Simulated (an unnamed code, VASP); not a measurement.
# Cross-check of TiAl31P32 (Ti_Al) between VASP and the unnamed code

One calculation is typed for both programs; each brings its own data sets. How far apart do they land? The cell is taken from a series of runs on this material, whose earlier steps may have relaxed, scaled, displaced or heated it; both programs get it as it stands.

Program: the unnamed code. Level of theory: plane waves, with VASP 6.6.1 beside it; HSE06. Results are calculated unless marked as measured.

In doubt: a hybrid run on one k-point (step 2), which bears on gaps, levels and energies.

### Step 1. Starting point

The cell holds 64 atoms: 31 Al, 32 P and 1 Ti. Its edges and angles: a = 10.867 Å, b = 10.867 Å, c = 10.867 Å, α = 90.0°, β = 90.0°, γ = 90.0°. It derives from AlP (AlP (F-43m)). Nearest the centre at fractional (0.500, 0.500, 0.500): Ti64 at 0.01 Å, P53 at 2.42 Å, P46 at 2.42 Å, P35 at 2.42 Å, P56 at 2.43 Å, Al15 at 3.84 Å, Al30 at 3.85 Å, Al11 at 3.85 Å.

Structure file:

```xyz
64
Lattice="10.8675 0.0000 0.0000 0.0000 0.0000 -10.8675 0.0000 10.8675 0.0000" Properties=species:S:1:pos:R:3 pbc="T T T"
Al    0.0029   10.8655   -0.0040
Al   10.8675    2.7136   -2.7240
Al    2.7154    2.7097   -0.0065
Al    2.7185   10.8627   -2.7243
Al    0.0022    5.4311   -0.0039
Al    0.0045    8.1491   -2.7238
Al    2.7143    8.1526   -0.0012
Al    2.7012    5.4354   -2.6987
Al    0.0022   10.8643   -5.4377
Al    0.0048    2.7136   -8.1509
Al    2.7153    2.7106   -5.4355
Al    2.7182    0.0001   -8.1511
Al    0.0027    5.4317   -5.4378
Al   10.8671    8.1496   -8.1516
Al    2.7162    8.1515   -5.4397
Al    2.7017    5.4278   -8.1763
Al    5.4359   10.8643   -0.0038
Al    5.4402    2.6968   -2.6989
Al    8.1577    2.7096   -0.0011
Al    8.1538   10.8668   -2.7238
Al    5.4364    5.4319   -0.0041
Al    5.4321    8.1658   -2.6999
Al    8.1574    8.1524   -0.0066
Al    8.1703    5.4273   -2.7000
Al    5.4364   10.8657   -5.4379
Al    5.4322    2.6964   -8.1764
Al    8.1566    2.7106   -5.4395
Al    8.1539   10.8626   -8.1513
Al    5.4400    8.1661   -8.1756
Al    8.1558    8.1509   -5.4356
Al    8.1706    5.4352   -8.1757
P     1.3481    4.0683   -1.3542
P     1.3566    1.3517   -4.0795
P     4.0740    1.3430   -1.3547
P     4.0452    4.0409   -4.0192
P     1.3592    9.5085   -1.3645
P     1.3632    6.7893   -4.0817
P     4.0734    6.7943   -1.3543
P     4.0786    9.5050   -4.0822
P     1.3632    4.0739   -6.7934
P     1.3592    1.3547   -9.5108
P     4.0781    1.3583   -6.7935
P     4.0741    4.0691   -9.5212
P     1.3574    9.5100   -6.7958
P     1.3476    6.7939   -9.5206
P     4.0466    6.8208   -6.8550
P     4.0731    9.5189   -9.5202
P     6.7990    4.0686   -1.3541
P     6.7941    1.3582   -4.0814
P     9.5132    1.3542   -1.3645
P     9.5095    4.0735   -4.0821
P     6.7986    9.5188   -1.3548
P     6.8250    6.8205   -4.0206
P     9.5237    6.7936   -1.3550
P     9.5147    9.5097   -4.0794
P     6.8261    4.0409   -6.8556
P     6.7985    1.3429   -9.5209
P     9.5153    1.3520   -6.7957
P     9.5242    4.0686   -9.5202
P     6.7940    9.5048   -6.7933
P     6.7986    6.7940   -9.5205
P     9.5097    6.7893   -6.7936
P     9.5131    9.5087   -9.5114
Ti    5.4351    5.4294   -5.4376
```

### Step 2. The unnamed code: single point, HSE06

The unnamed code runs on its default PAW (the set named soft_2) files.

A single point takes one fixed geometry, so differences don't come from the geometry; what else differs is listed under the comparison.

File input.yaml:

```yaml
crystal:
  checkpoint: "../q0_M1.relax_smeared.run"
  host: checkpoint
basis:
  ecutwfc: 420
  xc_grid: 2
hamiltonian:
  xc: hse06
kpoints:
  mp_grid: { grid: [1, 1, 1] }
magnetization:
  spin_polarized: true
  initial_magnetization: 1
  spin_locking: { lock_magnetization: hard }
scf:
  occupations: { method: fermi_dirac, width: 0.01 }
  max_iter: 100
output:
  forces: true
  eigenvalues: true
  charged_corrections:
    epsilon: 8.28
    static_epsilon: 10.4
    defect_position: [0.5, 0.5, 0.5]
  eigenstates: { localisation: true }
  populations: true
  efg: {}
  write_density: true
  write_potential: true
  volumetric_format: npy
checkpoint:
  read: "../q0_M1.relax_smeared.run"
  write: "../q0_M1.point.run"
  compress: false
  write_wavefunctions: false
  write_every: 100000
```

Started as:

```sh
dft run input.yaml --threads 4 --pin off --max-ram 11304MiB --backend cpu --events-out ev --progress --plain --runs-dir out
```

Numbers of over 12 decimals in the logs are rounded to 6 here.

What it wrote:

```text
crystal.checkpoint: the structure is that of <dir>, a `relax` run, at its step 6: its result, under hse06 at a charge of 0 e; 64 atoms read, 1 with a starting moment; crystal.structure_sha256 for this input is
exact exchange: scf.exx.singularity resolves to wigner_seitz, which cuts the screened interaction at the faces of the exchange supercell's Wigner-Seitz cell, so that each pair interacts once, at the shortest of its separations (the periodic images that this leaves out come, for a point-like exchange hole, to about 0.003 eV on a filled level). The cut falls within the interaction's reach, and what an exchange supercel [...]
Engine: dft, aarch64-unknown-linux-gnu
Pseudopotentials: kind: paw
Pseudopotential: Al, paw, valence charge 3, recommended cutoff 420 eV (normal), Al.paw
Pseudopotential: P, paw, valence charge 5, recommended cutoff 420 eV (normal), P.paw
Pseudopotential: Ti, paw, valence charge 12, recommended cutoff 420 eV (normal), Ti.paw
Functional definition: HSE06
  parameter a = 0.25
  parameter omega = 0.11/bohr
  exchange = pbe_x - a*pbe_x_sr(omega) + a*exact_x_sr(omega)
  correlation = pbe_c
Crystal: 64 atoms, lattice volume = 1283.479 Å³
Basis set: ecut = 420 eV, 25173 PW (Γ), exchange–correlation on 150×150×150 points (8 copies of the dense FFT grid, shifted against one another)
Bands: 197, of which v1, the nominal top of the filled ones, is band 133 counted from 1 (132 counted from 0)
Symmetry: 1 space group operations
Space group: P1 (ITA 1), of the structure as read, at distance tolerance 1.1e-4 Å
Magnetic group: BNS 1.1 (UNI 1), of the structure as read, at distance tolerance 1.1e-4 Å
k-points: 1
Non-local potential: Al, projectors of the file, l = 0: 2, l = 1: 2, l = 2: 1
Non-local potential: P, projectors of the file, l = 0: 2, l = 1: 2, l = 2: 2
Non-local potential: Ti, projectors of the file, l = 0: 3, l = 1: 2, l = 2: 3, l = 3: 1
PAW form: soft (Blöchl's): semilocal exchange-correlation on the pseudo side does not see the compensation charge
PAW frozen core: Al, regenerated for the run's functional, and the local potential with it (the file was generated under x = pbe(κ = 0.804, μ = 0.219515), c = pbe(β = 0.066725))
PAW frozen core: P, regenerated for the run's functional, and the local potential with it (the file was generated under x = pbe(κ = 0.804, μ = 0.219515), c = pbe(β = 0.066725))
PAW frozen core: Ti, regenerated for the run's functional, and the local potential with it (the file was generated under x = pbe(κ = 0.804, μ = 0.219515), c = pbe(β = 0.066725))
PAW one-centre angular grid: Al, 110 points (default); XC on 64 Gauss nodes
PAW one-centre angular grid: P, 110 points (default); XC on 64 Gauss nodes
PAW one-centre angular grid: Ti, 590 points (default); XC on 64 Gauss nodes
Initial density: read from a saved state, or passed on in memory by an earlier SCF of this step, an earlier step, the calling program or the single point that the run made first
Stability of the state it starts from, as read at its close in the collinear treatment: not read, because the functional holds exact exchange (a hybrid, or Hartree-Fock), whose exchange loop this test does not read (fock_operator); its run was given moments
Starting moments: Σ|m| = 1 μB on 1 of 64 sites; this step starts from the density that it was given
Initial wavefunctions: those read from a saved state, or passed on in memory by an earlier step or the calling program
Functional: x = pbe(κ = 0.804, μ = 0.219515) + 0.25 (exact − pbe) at short range (hse, ω = 0.207870 Å⁻¹), c = pbe(β = 0.066725); HSE06 as pw.x's `hse` composes it (authors' and Libxc's form: `xc: wpbeh`)
Exchange kernel: α = 0.2500, screened, ω = 0.2079 Å⁻¹, Wigner–Seitz truncation, v(0) = 943.2155 eV·Å³, q-mesh 1×1×1, nearest image of the exchange supercell L = 10.87 Å, pair-density grid 50×50×50, without the augmentation charges, whose exchange is taken in its separable form (sized by the pseudopotential files, 75×75×75 at the most)
[...]
electrostatic potential = -1226.938661 V   contact ρ = 10071.609757 e/Å³   contact ρ_s (e/Å³): all electrons +0.134332, valence +0.133972
  atom  51  Al V_zz =    +0.341421   η = 0.4771   by run symmetry: allowed
            electrostatic potential = -1226.847586 V   contact ρ = 10071.547089 e/Å³   contact ρ_s (e/Å³): all electrons +0.001621, valence +0.001821
  atom  52  Al V_zz =    +0.039825   η = 0.5394   by run symmetry: allowed
            electrostatic potential = -1226.896896 V   contact ρ = 10071.537780 e/Å³   contact ρ_s (e/Å³): all electrons +0.001974, valence +0.001960
  atom  53  P  V_zz =    -2.835615   η = 0.1400   by run symmetry: allowed
            electrostatic potential = -1493.744762 V   contact ρ = 15998.445389 e/Å³   contact ρ_s (e/Å³): all electrons -0.182484, valence -0.174151
  atom  54  P  V_zz =    +0.110898   η = 0.5411   by run symmetry: allowed
            electrostatic potential = -1493.566970 V   contact ρ = 15997.968222 e/Å³   contact ρ_s (e/Å³): all electrons +0.006970, valence +0.006964
  atom  55  P  V_zz =    +0.284938   η = 0.1737   by run symmetry: allowed
            electrostatic potential = -1493.539361 V   contact ρ = 15997.993894 e/Å³   contact ρ_s (e/Å³): all electrons -0.005252, valence -0.004761
  atom  56  P  V_zz =    +0.109403   η = 0.5662   by run symmetry: allowed
            electrostatic potential = -1493.567227 V   contact ρ = 15997.969028 e/Å³   contact ρ_s (e/Å³): all electrons +0.006869, valence +0.006865
  atom  57  Ti V_zz =    +6.266748   η = 0.0002   by run symmetry: allowed
            electrostatic potential = -2523.731345 V   contact ρ = 56729.098338 e/Å³   contact ρ_s (e/Å³): all electrons -0.523883, valence +1.040765
  atom  58  Al V_zz =    -0.246286   η = 0.4090   by run symmetry: allowed
            electrostatic potential = -1226.939015 V   contact ρ = 10071.610097 e/Å³   contact ρ_s (e/Å³): all electrons +0.134516, valence +0.134155
  atom  59  Al V_zz =    +0.333890   η = 0.4756   by run symmetry: allowed
            electrostatic potential = -1226.847195 V   contact ρ = 10071.547068 e/Å³   contact ρ_s (e/Å³): all electrons +0.001629, valence +0.001828
  atom  60  Al V_zz =    -0.246800   η = 0.4109   by run symmetry: allowed
            electrostatic potential = -1226.938566 V   contact ρ = 10071.609975 e/Å³   contact ρ_s (e/Å³): all electrons +0.134166, valence +0.133807
  atom  61  P  V_zz =    +0.105708   η = 0.5314   by run symmetry: allowed
            electrostatic potential = -1493.534880 V   contact ρ = 15997.883540 e/Å³   contact ρ_s (e/Å³): all electrons -0.001906, valence -0.001924
  atom  62  P  V_zz =    -0.111373   η = 0.5380   by run symmetry: allowed
            electrostatic potential = -1493.548368 V   contact ρ = 15997.879157 e/Å³   contact ρ_s (e/Å³): all electrons -0.002805, valence -0.002830
  atom  63  P  V_zz =    +0.105802   η = 0.5411   by run symmetry: allowed
            electrostatic potential = -1493.534916 V   contact ρ = 15997.883841 e/Å³   contact ρ_s (e/Å³): all electrons -0.001911, valence -0.001928
  atom  64  P  V_zz =    +0.048054   η = 0.4779   by run symmetry: allowed
            electrostatic potential = -1493.561025 V   contact ρ = 15997.875027 e/Å³   contact ρ_s (e/Å³): all electrons -0.000730, valence -0.000681
--- Band table (eV) ---
  k-point 0 ↑: bands = [... 129 lower, 4.7352, 4.7354, 4.7521, 5.3215, 6.9932, 6.9933, 7.0044, 7.3025, ... 60 higher]
  k-point 0 ↓: bands = [... 129 lower, 4.7465, 4.7466, 4.7572, 7.0160, 7.0266, 7.0267, 7.5867, 7.9009, ... 60 higher]
--- Löwdin populations: 64 sites ---
  site symbol       q [e]    m [muB]
     0     Al      2.5558    -0.0000
     1     Al      2.5555     0.0000
     2     Al      2.5550    -0.0001
     3     Al      2.5555     0.0000
     4      P      5.3774    -0.0000
     5      P      5.3756    -0.0021
     6      P      5.3774    -0.0000
     7      P      5.4666    -0.0332
     8     Al      2.5640     0.0014
     9     Al      2.5556     0.0000
    10     Al      2.5550    -0.0001
    11     Al      2.5744     0.0105
    12      P      5.3809    -0.0002
    13      P      5.3818     0.0005
    14      P      5.3815     0.0003
    15      P      5.3818     0.0005
    16     Al      2.5632    -0.0005
    17     Al      2.5555     0.0000
    18     Al      2.5669     0.0001
    19     Al      2.5555     0.0000
    20      P      5.3818     0.0005
    21      P      5.3809    -0.0002
    22      P      5.3818     0.0005
    23      P      5.3815     0.0003
[...]
56     Ti     11.0490     1.0260
    57     Al      2.5744     0.0106
    58     Al      2.5668     0.0001
    59     Al      2.5744     0.0105
    60      P      5.3818     0.0005
    61      P      5.3815     0.0003
    62      P      5.3818     0.0005
    63      P      5.3809    -0.0002
  spilling = 0.007627 (of n_electrons = 265.000000)
```

It took 4.2 min on 4 threads of Arm Neoverse V1, shared host; peak memory 2.7 GiB.

### Step 3. VASP: single point, HSE06

The same cell, functional, mesh and smearing now go to VASP, with its own data sets.

Lines of VASP's logs that name or quote its potential files are left out.

The run reads the wave functions of an earlier VASP run, which isn't shown here.

File INCAR:

```
SYSTEM = TiAl31P32
PREC = Accurate
ENCUT = 400
EDIFF = 1E-06
NELM = 100
ISMEAR = -1
SIGMA = 0.01
LREAL = Auto
ALGO = Normal
LHFCALC = .TRUE.
AEXX = 0.25
GGA = PE
HFSCREEN = 0.208
LASPH = .TRUE.
NBANDS = 177
ISPIN = 2
MAGMOM = -0 0 -0 0 0 0 -0 0 -0 0 -0 0 0 0 -0 0 0 0 -0 0 0 0 -0 0 0 0 -0 0 0 -0 0 -0 -0 -0 -0.01 -0 0 0 0 0 -0 0 0 -0 -0 -0.01 -0 0 0 -0 0 -0 -0.01 -0 -0 -0.01 -0 -0 -0 0 0 0 -0 0.76
LMAXMIX = 4
PRECFOCK = Fast
LORBIT = 11
LWAVE = .FALSE.
LCHARG = .FALSE.
ISIF = 2
NUPDOWN = 1
```

File POSCAR:

```
TiAl31P32
1.0
   10.8674983406      0.0000000000      0.0000000000
    0.0000000000      0.0000000000    -10.8674983406
    0.0000000000     10.8674983406      0.0000000000
Al P Ti
31 32 1
Direct
    0.0002670912      0.0003653983      0.9998152705
    0.9999967906      0.2506590233      0.2497002603
    0.2498631244      0.0005960231      0.2493375294
    0.2501523023      0.2506854829      0.9995628928
    0.0002006383      0.0003598735      0.4997546527
    0.0004157240      0.2506360218      0.7498568411
    0.2497660787      0.0001118291      0.7501855034
    0.2485557984      0.2483258486      0.5001542943
    0.0002054997      0.5003593196      0.9997054984
    0.0004404204      0.7500259929      0.2496994398
    0.2498564497      0.5001606208      0.2494186401
    0.2501227188      0.7500427118      0.0000052246
    0.0002524947      0.5003717476      0.4998089903
    0.9999634745      0.7500912648      0.7499020165
    0.2499334788      0.5005434853      0.7500825618
    0.2486037097      0.7523627174      0.4994558642
    0.5001951630      0.0003466330      0.9997084226
    0.5005950385      0.2483425175      0.2481499221
    0.7506492900      0.0000987393      0.2493293984
    0.7502920868      0.2506393526      0.9999396658
    0.5002425193      0.0003733902      0.4998293936
    0.4998448771      0.2484359897      0.7513973102
    0.7506272885      0.0006068304      0.7501614017
    0.7518068468      0.2484477165      0.4994097287
    0.5002470775      0.5003788576      0.9998378329
    0.4998602784      0.7523736963      0.2481202809
    0.7505512855      0.5005321834      0.2494217523
    0.7503004354      0.7500648430      0.9995529905
    0.5005747925      0.7523018723      0.7514238946
    0.7504794721      0.5001719030      0.7500254147
    0.7518427592      0.7523051136      0.5001349430
    0.1240527275      0.1246125234      0.3743590671
    0.1248297356      0.3753860352      0.1243835814
    0.3748781736      0.1246568427      0.1235788386
    0.3722315792      0.3698350051      0.3718368043
    0.1250718970      0.1255619054      0.8749519432
    0.1254366799      0.3755879723      0.6247304622
    0.3748236608      0.1246170006      0.6251957419
    0.3753020074      0.3756357306      0.8746278175
    0.1254415052      0.6251116282      0.3748732613
    0.1250703102      0.8751587259      0.1246532161
    0.3752608689      0.6251176860      0.1249829762
    0.3748865418      0.8761162302      0.3744314055
    0.1249008871      0.6253346657      0.8750901871
    0.1240019981      0.8760609218      0.6251542863
    0.3723566776      0.6307829086      0.6276362184
    0.3748010198      0.8760270409      0.8759038971
    0.6256254010      0.1245968298      0.3743868509
    0.6251735328      0.3755561641      0.1249762271
    0.8753833571      0.1255564246      0.1246076125
    0.8750443968      0.3756276709      0.3748324574
    0.6255885739      0.1246615015      0.8758929699
    0.6280183758      0.3699683486      0.6276016574
    0.8763493899      0.1246866501      0.6251302445
    0.8755205597      0.3753728251      0.8750569233
    0.6281196539      0.6308361490      0.3718353448
    0.6255837629      0.8760936516      0.1235687141
    0.8755716324      0.6253238475      0.1244042641
    0.8763926200      0.8760294103      0.3743867227
    0.6251646986      0.6251038678      0.8746034347
    0.6255900355      0.8760547626      0.6251643634
    0.8750555041      0.6251311506      0.6247351224
    0.8753731625      0.8752174067      0.8749708744
    0.5001265059      0.5003576068      0.4996016352
```

File KPOINTS:

```
Automatic mesh
0
Gamma
1 1 1
0 0 0
```

Potentials, in the order of the species: Al, P and Ti_sv (PBE family, release 64).

Started as:

```sh
export OMP_NUM_THREADS=3
mpirun -np 1 vasp_gam
```

What it wrote:

```text
[banner, memory and clock lines left out]
running    1 mpi-ranks, on    1 nodes
[...]
Offloading initialized ...    1 GPUs detected
[...]
LDA part: xc-table for (Slater+PW92), standard interpolation
 found WAVECAR, reading the header
 POSCAR, INCAR and KPOINTS ok, starting setup
[...]
reading WAVECAR
 the WAVECAR file was read successfully
 initial charge from wavefunction
 entering main loop
       N       E                     dE             d eps       ncg     rms          rms(c)
DAV:   1    -0.386170737961E+03   -0.38617E+03   -0.15988E+01   935   0.747E+00    0.464E+01
DAV:   2    -0.386243964568E+03   -0.73227E-01   -0.72741E-01   936   0.239E+00    0.320E+01
DAV:   3    -0.386253453380E+03   -0.94888E-02   -0.90972E-02   823   0.576E-01    0.197E+01
DAV:   4    -0.386245127325E+03    0.83261E-02   -0.15913E-02   919   0.398E-01    0.119E+01
[...]
DAV:   9    -0.386242112720E+03    0.20684E-04   -0.14175E-05   847   0.110E-02    0.758E-01
DAV:  10    -0.386242105452E+03    0.72681E-05   -0.75351E-06   846   0.572E-03    0.422E-01
DAV:  11    -0.386242105163E+03    0.28893E-06   -0.17007E-06   648   0.346E-03
   1 F= -.38624211E+03 E0= -.38624211E+03  d E =-.100607E-11  mag=     1.0000
```

Parts of OUTCAR (step 3):

```text
  FREE ENERGIE OF THE ION-ELECTRON SYSTEM (eV)
  ---------------------------------------------------
  free  energy   TOTEN  =      -386.2421051628 eV

  energy  without entropy=     -386.2421051628  energy(sigma->0) =     -386.24210516

 magnetization (x)
# of ion       s       p       d       tot
------------------------------------------
    1       -0.000  -0.000   0.000  -0.000
    2        0.000  -0.000   0.000   0.000
    3       -0.000  -0.000   0.000  -0.000
    4        0.000  -0.000   0.000   0.000
    5        0.001  -0.000   0.000   0.001
    6        0.000  -0.000   0.000   0.000
    7       -0.000  -0.000   0.000  -0.000
    8        0.002   0.002   0.000   0.004
    9       -0.000  -0.000   0.000  -0.000
   10        0.000  -0.000   0.000   0.000
   11        0.000  -0.000   0.000  -0.000
   12        0.000  -0.000   0.000   0.000
   13        0.000  -0.000   0.000   0.000
[...]
--------------------------------------------------
tot          0.021  -0.045   0.824   0.801

[... 1 further part left out ...]
```

The k-mesh is coarse for exact exchange; levels may shift by about 0.1 eV on a finer one.

### Step 4. Side by side

Known differences besides the potentials themselves: exact exchange at q = 0 is treated differently, which shows on coarse meshes; VASP keeps PBE cores, the unnamed code makes them for the functional; the cutoff is 420 eV in the unnamed code and 400 eV in VASP (PREC = Accurate, projectors in real space); VASP takes a coarser grid for exact exchange (PRECFOCK = Fast); site moments are counted in spheres of each program's own size. Total energies have different zeros and are not compared.

Both answers:

```tsv
quantity	unnamed code	VASP	difference
total moment, fixed by the input (μB)	1.00	1.00	0.00
moment on Ti64 (μB)	0.76	0.84	-0.08
```

The largest component of a force difference here is 4 meV/Å.

### Step 5. Results

| Property | Result |
| --- | --- |
| difference in moment on Ti64 (single point, HSE06) | -0.080 μB |

What this shows: The difference in moment on Ti64 is -0.080 μB (single point, HSE06). Such differences can come from data sets, numerical settings and the points named under the comparisons, not from the functional's error against experiment.

[Lines on the potential files, build, host, timing and source positions are cut from VASP's logs without a mark.]

[Logs are printed without paths, hosts, clocks, repeated set-up lines and the standing remarks that a program may print on its own settings, such as how far it seeks lower states.]

[Hosts, paths, dates, database ids (printed as entryN), source tags and the programs' standing remarks are cut or masked in the printed files.]

[VASP runs that did not converge can be left out without a line of their own.]
